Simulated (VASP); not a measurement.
A convergence study with VASP on LiF (space group no. 225 when undisturbed): a few settings are varied, all else stays as given below, so the limit is that of these other settings. One atom is moved off its site, so that forces are finite.

```
LiF
1.0
    0.00000     2.02104     2.02104
    2.02104     0.00000     2.02104
    2.02104     2.02104     0.00000
Li F
1 1
Cartesian
  0.00000   0.00000   0.05000
  2.02104   2.02104   2.02104
```

These are PBE GGA, VASP's PBE PAW potentials (set 64) (plane waves; VASP) values and carry that method's errors. The last row used: 400 eV cut-off, 10×10×10 Γ-centred mesh, Fermi-Dirac smearing of 0.050 eV, potentials Li_sv F.

Gaps are read on the run's mesh, which can miss a band edge. The cut-off is low for Li_sv, so the pressures hold a large negative Pulay stress: tightening EDIFF converges them, but not to the crystal's true pressure.

```json
[
 {"setting": "EDIFF = 1E-01", "E (eV/atom)": "-4.8511", "pressure (GPa)": "-15.35", "gap on the mesh (eV)": "9.158", "irreducible k-points": "102"},
 {"setting": "EDIFF = 1E-02", "E (eV/atom)": "-4.8512", "pressure (GPa)": "-15.26", "gap on the mesh (eV)": "9.158", "irreducible k-points": "102"},
 {"setting": "EDIFF = 1E-03", "E (eV/atom)": "-4.8548", "pressure (GPa)": "-11.79", "gap on the mesh (eV)": "9.221", "irreducible k-points": "102"},
 {"setting": "EDIFF = 1E-04", "E (eV/atom)": "-4.8549", "pressure (GPa)": "-11.43", "gap on the mesh (eV)": "9.236", "irreducible k-points": "102"},
 {"setting": "EDIFF = 1E-05", "E (eV/atom)": "-4.8549", "pressure (GPa)": "-11.21", "gap on the mesh (eV)": "9.237", "irreducible k-points": "102"},
 {"setting": "EDIFF = 1E-06", "E (eV/atom)": "-4.8549", "pressure (GPa)": "-11.27", "gap on the mesh (eV)": "9.238", "irreducible k-points": "102"},
 {"setting": "EDIFF = 1E-07", "E (eV/atom)": "-4.8549", "pressure (GPa)": "-11.27", "gap on the mesh (eV)": "9.238", "irreducible k-points": "102"},
 {"setting": "EDIFF = 1E-08", "E (eV/atom)": "-4.8549", "pressure (GPa)": "-11.23", "gap on the mesh (eV)": "9.238", "irreducible k-points": "102"},
 {"setting": "EDIFF = 1E-10", "E (eV/atom)": "-4.8549", "pressure (GPa)": "-11.23", "gap on the mesh (eV)": "9.238", "irreducible k-points": "102"},
 {"setting": "EDIFF = 1E-12", "E (eV/atom)": "-4.8549", "pressure (GPa)": "-11.23", "gap on the mesh (eV)": "9.238", "irreducible k-points": "102"}
]
```

Left out are rungs that failed or repeat a setting and relaxations that didn't move; long series are thinned to 24 rows.

The structure is a typed LiF crystal (space group no. 225). The cell was not relaxed at this level; its shape is ideal, and only the Li atom is displaced.
